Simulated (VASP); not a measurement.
Consider the following.

```
Cl
1.0
    3.26421    -2.05747     0.00000
    3.26421     2.05747     0.00000
    0.00000     0.00000     8.40240
Cl
4
Direct
  0.87296   0.12553   0.60736
  0.11119   0.88151   0.39033
  0.61653   0.37029   0.10262
  0.39931   0.62267   0.89969
```

These are PBE GGA, VASP's PBE PAW potentials (set 64) (plane waves; VASP) values and carry that method's errors. Run with 300 eV cut-off, 7×7×3 Γ-centred mesh, Gaussian smearing of 0.010 eV, potentials Cl.

At this cut-off the stress carries a Pulay error, which pulls relaxed volumes low.

Problem. Give the force on each atom (eV/Å).

Solution. 
```
atom      Fx      Fy      Fz
----  ------  ------  ------
Cl1    0.001  -0.391  -0.709
Cl2    0.003   0.386   0.729
Cl3   -0.006  -0.374   0.827
Cl4    0.002   0.379  -0.847
```

Problem. Give the stress tensor in GPa (positive for a compressed cell).

Solution. 
```
 0.66   0.03  -0.12
 0.03   0.37  -2.25
-0.12  -2.25  -0.14
```
The pressure is its mean diagonal, 0.30 GPa.

The structure comes from a computed database's Cl2 entry; how it stands against other phases isn't given here. The cell was not relaxed at this level, atoms are displaced from their ideal sites.
